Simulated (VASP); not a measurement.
Input:

```
CELL_PARAMETERS angstrom
     -1.87030     1.87030     1.87030
      1.87030    -1.87030     1.87030
      1.87030     1.87030    -1.87030
ATOMIC_POSITIONS crystal
  Ba 0.00000 0.00000 0.00000
```

Calculation: PBE GGA, VASP's PBE PAW potentials (set 64) (plane waves; VASP 6.6.1). Run with 500 eV cut-off, 14×14×14 Γ-centred mesh, first-order Methfessel-Paxton smearing of 0.10 eV, potentials Ba_sv.

Energy and stress use the plane-wave basis of the starting cell.

Problem. The ions, cell shape and volume at an external pressure of 45.0 GPa are relaxed. What does this cell relax into?

Solution. 
```
CELL_PARAMETERS angstrom
     -1.79354     1.79354     1.79354
      1.79354    -1.79354     1.79354
      1.79354     1.79354    -1.79354
ATOMIC_POSITIONS crystal
  Ba 0.00000 0.00000 0.00000
```
Space group Im-3m (229), at a tolerance of 0.03 Å.

Problem. How do energy and volume change from the first to the last step?

Solution. The energy (σ→0) changes by +697.4 meV/atom and the volume by -11.8 %, in 5 ionic steps.

The compound is Ba in the bcc structure. This run relaxes it under an external pressure of 45 GPa, from a cell already compressed to about 30 GPa, so the changes aren't those from zero pressure. Bcc is barium's phase at ambient pressure; at 45 GPa it is hypothetical, since barium takes other structures there. Symmetry was kept, so distortions that lower it aren't found.
